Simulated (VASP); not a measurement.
Level of theory: PBE GGA, VASP's PBE PAW potentials (set 64) (plane waves; VASP).

A VASP calculation is set up with these files.

### POSCAR
```
Na2S
1.0
  0.0000000000   3.2820088484   3.2820088484
  3.2820088484   0.0000000000   3.2820088484
  3.2820088484   3.2820088484   0.0000000000
Na S
2 1
direct
  0.2500000000   0.2500000000   0.2500000000
  0.7500000000   0.7500000000   0.7500000000
  0.0000000000   0.0000000000   1.0000000000
```

INCAR:
```
SYSTEM  =  Na2S
PREC  =  Accurate; ENCUT  =  520; LREAL  =  .FALSE.
LASPH  =  .TRUE.; ICHARG  =  11
EDIFF  =  1E-7; NELM  =  100; ALGO  =  Normal
ISMEAR  =  0; SIGMA  =  0.05
GGA  =  PE
LWAVE  =  .FALSE.; LCHARG  =  .FALSE.; LORBIT  =  11
```

File KPOINTS:
```
k-points along high-symmetry lines
15
Line-mode
Reciprocal
  0.000000   0.000000   0.000000 ! GAMMA
  0.500000   0.000000   0.500000 ! X

  0.500000   0.000000   0.500000 ! X
  0.625000   0.250000   0.625000 ! U

  0.375000   0.375000   0.750000 ! K
  0.000000   0.000000   0.000000 ! GAMMA

  0.000000   0.000000   0.000000 ! GAMMA
  0.500000   0.500000   0.500000 ! L

  0.500000   0.500000   0.500000 ! L
  0.500000   0.250000   0.750000 ! W

  0.500000   0.250000   0.750000 ! W
  0.500000   0.000000   0.500000 ! X
```

POTCAR, in this order: Na_pv S (PBE.64 set). Program: vasp_std. Read from the step before: CHGCAR.

Output

OUTCAR:
```
 ion  position               nearest neighbor table
   1  0.250  0.250  0.250-
   2  0.750  0.750  0.750-
   3  0.000  0.000  0.000-
  LATTYP: Found a face centered cubic cell.
 ALAT       =     6.5640176968
 Subroutine PRICEL returns:
 Original cell was already a primitive cell.
 Subroutine GETGRP returns: Found 48 space group operations
The static configuration has the point symmetry O_h .
The dynamic configuration has the point symmetry O_h .
 Subroutine INISYM returns: Found 48 space group operations
   k-points           NKPTS =     90   k-points in BZ     NKDIM =     90   number of bands    NBANDS=     14
   number of dos      NEDOS =    301   number of ions     NIONS =      3
   total plane-waves  NPLWV =  46656
   dimension x,y,z NGX =    36 NGY =   36 NGZ =   36
   dimension x,y,z NGXF=    72 NGYF=   72 NGZF=   72
   ions per type =               2   1
   PREC   = accura    normal or accurate (medium, high low for compatibility)
   ISTART =      0    job   : 0-new  1-cont  2-samecut
   ICHARG =     11    charge: 1-file 2-atom 10-const
   ISPIN  =      1    spin polarized calculation?
   LNONCOLLINEAR =      F non collinear calculations
   LSORBIT =      F    spin-orbit coupling
   INIWAV =      1    electr: 0-lowe 1-rand  2-diag
...
```

### OSZICAR
```
       N       E                     dE             d eps       ncg     rms          rms(c)
DAV:   1     0.142292774142E+03    0.14229E+03   -0.10607E+04  2520   0.147E+03
DAV:   2     0.126372131927E+01   -0.14103E+03   -0.13868E+03  2682   0.368E+02
DAV:   3    -0.945516009489E+01   -0.10719E+02   -0.10521E+02  3240   0.984E+01
DAV:   4    -0.966628191909E+01   -0.21112E+00   -0.21093E+00  2904   0.146E+01
DAV:   5    -0.967036711137E+01   -0.40852E-02   -0.40850E-02  3300   0.212E+00
DAV:   6    -0.967051849034E+01   -0.15138E-03   -0.15138E-03  2992   0.381E-01
DAV:   7    -0.967052806793E+01   -0.95776E-05   -0.95776E-05  3514   0.903E-02
DAV:   8    -0.967052852901E+01   -0.46109E-06   -0.46109E-06  3006   0.175E-02
DAV:   9    -0.967052855698E+01   -0.27962E-07   -0.27939E-07  2716   0.392E-03
   1 F= -.96705286E+01 E0= -.96705286E+01  d E =-.116346E-16
```

### OUTCAR
```
 val. band max:        0.1440723706   @ k =   0.0000   0.0000   0.0000

 cond. band min:       2.5950165192   @ k =   0.0000   0.0000   0.0000



 k-point     1 :       0.0000    0.0000    0.0000
  band No.  band energies     occupation
      1     -22.1204      2.00000
      2     -22.1204      2.00000
      3     -22.1204      2.00000
      4     -22.0686      2.00000
      5     -22.0686      2.00000
      6     -22.0686      2.00000
      7      -9.9833      2.00000
      8       0.1441      2.00000
      9       0.1441      2.00000
     10       0.1441      2.00000
     11       2.5950      0.00000
     12       7.8499      0.00000
     13       7.8499      0.00000
     14       7.8499      0.00000

 k-point     2 :       0.0357    0.0000    0.0357
  band No.  band energies     occupation
      1     -22.1205      2.00000
      2     -22.1205      2.00000
      3     -22.1196      2.00000
      4     -22.0695      2.00000
      5     -22.0685      2.00000
      6     -22.0685      2.00000
      7      -9.9795      2.00000
      8       0.1036      2.00000
      9       0.1377      2.00000
     10       0.1377      2.00000
     11       2.6557      0.00000
     12       7.8175      0.00000
     13       7.8670      0.00000
     14       7.8670      0.00000

 k-point     3 :       0.0714    0.0000    0.0714
  band No.  band energies     occupation
      1     -22.1209      2.00000
      2     -22.1209      2.00000
      3     -22.1172      2.00000
      4     -22.0724      2.00000
      5     -22.0682      2.00000
      6     -22.0682      2.00000
      7      -9.9682      2.00000
      8      -0.0060      2.00000
      9       0.1190      2.00000
     10       0.1190      2.00000
     11       2.8246      0.00000
     12       7.7247      0.00000
     13       7.9176      0.00000
     14       7.9176      0.00000

 k-point     4 :       0.1071    0.0000    0.1071
  band No.  band energies     occupation
      1     -22.1215      2.00000
...
```

The density is held fixed in this step, so its total energy and stress have no physical meaning.

The compound is Na2S in the antifluorite structure. It was relaxed first.
